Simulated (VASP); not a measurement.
Consider the following.

```yaml
crystal:
  lattice:
    - [0.00000, 2.83237, 2.83237]
    - [2.83237, 0.00000, 2.83237]
    - [2.83237, 2.83237, 0.00000]
  atoms:
    - { symbol: Ga, position: [0.00000, 0.00000, 0.00000] }
    - { symbol: As, position: [0.25000, 0.25000, 0.25000] }
```

Computed with SCAN meta-GGA, VASP's PBE PAW potentials (set 64) (plane waves; VASP 6.6.1). Numerical set-up: 520 eV cut-off, 9×9×9 Γ-centred mesh, tetrahedra with Blöchl corrections, potentials Ga_d As.

Question: The job: GaAs (zinc blende), 2 atoms, SCAN, static run, 520 eV, 9×9×9 Γ-centred mesh, plus bands along high-symmetry lines (six segments of 10 k-points each). Roughly how much core time does it take on a busy server core?

Answer: About 3 core-minutes (one run on a shared machine, a rough figure). It had 35 irreducible k-points, 13 bands, up to 1243 plane waves and 27 electronic steps.

The compound is GaAs in the zinc blende structure. It was relaxed first.
